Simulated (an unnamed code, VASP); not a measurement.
# W (free-standing triangular W monolayer, spacing 3.288 A) in two plane-wave programs, part 2 of 2

Aim: how closely do two programs agree when they are given the same cell, functional and k mesh? The cell is taken from a series of runs on this material, whose earlier steps may have relaxed, scaled, displaced or heated it; both programs get it as it stands.

VASP 6.6.1 and the unnamed code.

So far: Starting point; the unnamed code: single point, PBEsol, pair 1; VASP: single point, PBEsol, pair 1; Comparison; the unnamed code: single point, PBEsol, pair 2; VASP: single point, PBEsol, pair 2.

## Step 6: VASP: single point, PBEsol, pair 2 (continued)

Level of this step: PBEsol, spin-polarised from a ferromagnetic start; plane waves and PAW (W) (VASP).

Numbers of over 12 decimals in the logs are rounded to 6 here.

Parts of OUTCAR (step 6):

```text
  Total       -8.7962892     -8.7962921     -0.0064941      0.0000000      0.0000000      0.0000000
  in kB     -107.5196207   -107.5196563     -0.0793792      0.0000000      0.0000000      0.0000000
  external PRESSURE =     -71.7062187 kB  Pullay stress =       0.0000000 kB

 POSITION                                       TOTAL-FORCE (eV/Angst)
 -----------------------------------------------------------------------------------
      0.00000      0.00000      7.00000        -0.000000      0.000000      0.000000
 -----------------------------------------------------------------------------------
    total drift:                               -0.000000     -0.000000      0.000000

  FREE ENERGIE OF THE ION-ELECTRON SYSTEM (eV)
  ---------------------------------------------------
  free  energy   TOTEN  =        -7.8576837906 eV

  energy  without entropy=       -7.7661497041  energy(sigma->0) =       -7.81191675

 magnetization (x)
# of ion       s       p       d       tot
------------------------------------------
    1        0.074   0.023   1.128   1.225

[... 2 parts as in an earlier step ...]

[... 1 further part left out ...]
[key lines of the parts left out:]
E-fermi :  -3.3884
```

## Step 7: Comparison

What differs besides the data sets and the points named for the pairs above, as far as they apply: the data sets hold 14 valence electrons in the unnamed code (on its PAW soft_1 files) and 6 in VASP. Total energies have different zeros and are not compared.

The two programs side by side:

```csv
quantity,unnamed code,VASP,difference
"total moment, fixed by the input (μB)",1.55,1.55,0.00
moment on W1 (μB),1.18,1.23,-0.04
```

Where the cell holds vacuum, a pressure given here is an average over it and none of the material.

## Step 8: unnamed code: single point, PBEsol, pair 3

A single point takes one fixed geometry, so differences don't come from the geometry; what else differs is listed under the comparison.

The cell is taken from a series of runs on this material, whose earlier steps may have relaxed, scaled, displaced or heated it; both programs get it as it stands.

input.yaml reads:

```yaml
crystal:
  lattice:
    - [3.288, 0.0, 0.0]
    - [-1.644, 2.847492, 0.0]
    - [0.0, 0.0, 14.0]
  atoms:
    - { symbol: W, position: [0.0, 0.0, 0.5], spin: 1.739 }
magnetization:
  spin_polarized: true
  initial_magnetization: 1.739
  spin_locking: { lock_magnetization: hard }
kpoints:
  mp_grid: { grid: [19, 19, 1] }
hamiltonian:
  xc: pbesol
  pseudopotentials: { kind: paw, paw: { folder: soft_1 }, xc_functional: pbe }
scf:
  occupations: { method: fermi_dirac, width: 0.1 }
  max_iter: 120
  convergence: { dr2_threshold: 1.0e-08 }
  lower_state_search: "off"
basis:
  ecutwfc: 420.0
```

Launch:

```console
dft run input.yaml --threads 1 --pin off --max-ram 2560MiB --backend cpu --events-out ev --progress --plain --runs-dir out
```

The log of the run:

```text
[...]
Crystal: 1 atoms, lattice volume = 131.076 Å³
Basis set: ecut = 420 eV, 2627 PW (Γ)
Bands: 12, of which v1, the nominal top of the filled ones, is band 7 counted from 1 (6 counted from 0)
Symmetry: 24 space group operations
[...]
k-points: 40 of 361
[...]
Starting moments: Σ|m| = 1.739 μB on 1 of 1 site
[...]
Magnetization: 1.7390 μB (7.8695 up, 6.1305 down)
Absolute magnetization: 1.7392 μB (∫|ρ↑−ρ↓|, with the PAW one-centre terms)
[...]
Per-site moments (μB) at R_I (Å): [(1.325184, 1.356300)]
Free energy (F): -10251.661748 eV
[...]
Internal energy: -10251.566752 eV  (E = F + TS)
E sigma→0 (E₀):  -10251.614250 eV
Entropy (-TS):   -0.094996 eV (-94.996 meV/atom)
Fermi energy:    -1.574084 (↑ -1.562991, ↓ -1.585177) eV
[...]
[key lines of the parts left out:]
SCF converged after 9 iterations
```

Run time: 5.1 s. Hardware: 1 thread of Arm Neoverse V1, shared host; peak memory 0.42 GiB.

## Step 9: VASP: single point, PBEsol, pair 3

The same cell, functional, mesh and smearing now go to VASP, with its own data sets.

INCAR reads:

```
SYSTEM = W
PREC = Accurate
ENCUT = 520
EDIFF = 1E-06
NELM = 200
ISMEAR = -1
SIGMA = 0.1
LREAL = .FALSE.
ALGO = Normal
GGA = PS
NBANDS = 10
ISPIN = 2
MAGMOM = 1.33
LASPH = .TRUE.
LMAXMIX = 4
LORBIT = 11
LWAVE = .FALSE.
LCHARG = .FALSE.
ISIF = 2
NUPDOWN = 1.739
GGA_COMPAT = .FALSE.
KPAR = 2
```

POSCAR reads:

```
W
1.0
    3.2880000000      0.0000000000      0.0000000000
   -1.6440000000      2.8474920000      0.0000000000
    0.0000000000      0.0000000000     14.0000000000
W
1
Direct
    0.0000000000      0.0000000000      0.5000000000
```

KPOINTS reads:

```
Automatic mesh
0
Gamma
19 19 1
0 0 0
```

The projector-augmented-wave data sets are W (PBE family, release 64).

Launch:

```console
mpirun -np 2 vasp_std
```

The log of the run:

```text
[... set-up lines as in an earlier step ...]
 entering main loop
       N       E                     dE             d eps       ncg     rms          rms(c)
DAV:   1     0.148771143454E+02    0.14877E+02   -0.15735E+03  1600   0.356E+02
DAV:   2    -0.668572104277E+01   -0.21563E+02   -0.20407E+02  2686   0.609E+01
DAV:   3    -0.849237248293E+01   -0.18067E+01   -0.17306E+01  1944   0.196E+01
DAV:   4    -0.852540235899E+01   -0.33030E-01   -0.32797E-01  1912   0.296E+00
[...]
DAV:  21    -0.785837566732E+01   -0.72750E-05   -0.37789E-07  1660   0.163E-03    0.186E-04
DAV:  22    -0.785837727284E+01   -0.16055E-05   -0.41407E-08  1602   0.546E-04    0.134E-04
DAV:  23    -0.785837776663E+01   -0.49379E-06   -0.21219E-08  1668   0.401E-04
   1 F= -.78583778E+01 E0= -.78107501E+01  d E =-.952552E-01  mag=     1.7390
```

From OUTCAR (step 9):

```text
  Total       -8.6372508     -8.6372536     -0.0063447      0.0000000      0.0000000     -0.0000000
  in kB     -105.5756477   -105.5756828     -0.0775537      0.0000000      0.0000000     -0.0000000
  external PRESSURE =     -70.4096281 kB  Pullay stress =       0.0000000 kB

  FREE ENERGIE OF THE ION-ELECTRON SYSTEM (eV)
  ---------------------------------------------------
  free  energy   TOTEN  =        -7.8583777666 eV

  energy  without entropy=       -7.7631225252  energy(sigma->0) =       -7.81075015

 magnetization (x)
# of ion       s       p       d       tot
------------------------------------------
    1        0.078   0.032   1.264   1.374

[... 3 parts as in an earlier step ...]

[... 1 further part left out ...]
[key lines of the parts left out:]
E-fermi :  -3.3779
```

## Step 10: Comparison

What differs besides the data sets and the points named for the pairs above, as far as they apply: the data sets hold 14 valence electrons in the unnamed code (on its PAW soft_1 files) and 6 in VASP. Total energies have different zeros and are not compared.

Compared:

```csv
quantity,unnamed code,VASP,difference
"total moment, fixed by the input (μB)",1.74,1.74,0.00
moment on W1 (μB),1.32,1.37,-0.05
```

Where the cell holds vacuum, a pressure given here is an average over it and none of the material.

## Step 11: Outcome

```json
{
 "difference in moment on W1 (single point, PBEsol, pair 1)": "-0.038 μB",
 "difference in moment on W1 (single point, PBEsol, pair 2)": "-0.043 μB",
 "difference in moment on W1 (single point, PBEsol, pair 3)": "-0.049 μB"
}
```

What this shows: The difference in moment on W1 is -0.038 μB (single point, PBEsol, pair 1). The data sets hold unlike numbers of valence electrons (14 in the unnamed code and 6 in VASP), so part of the differences may come from the potentials. Pairs 1 and 2 hold one cell, so they aren't independent. 3 further pairs of this series are not shown here. Such differences can come from data sets, numerical settings and the points named under the comparisons, not from the functional's error against experiment.

[Lines on the potential files, build, host, timing and source positions are cut from VASP's logs without a mark.]

[Logs are printed without paths, hosts, clocks, repeated set-up lines and the standing remarks that a program may print on its own settings, such as how far it seeks lower states.]

[Hosts, paths, dates, database ids (printed as entryN), source tags and the programs' standing remarks are cut or masked in the printed files.]

[VASP runs that did not converge can be left out without a line of their own.]
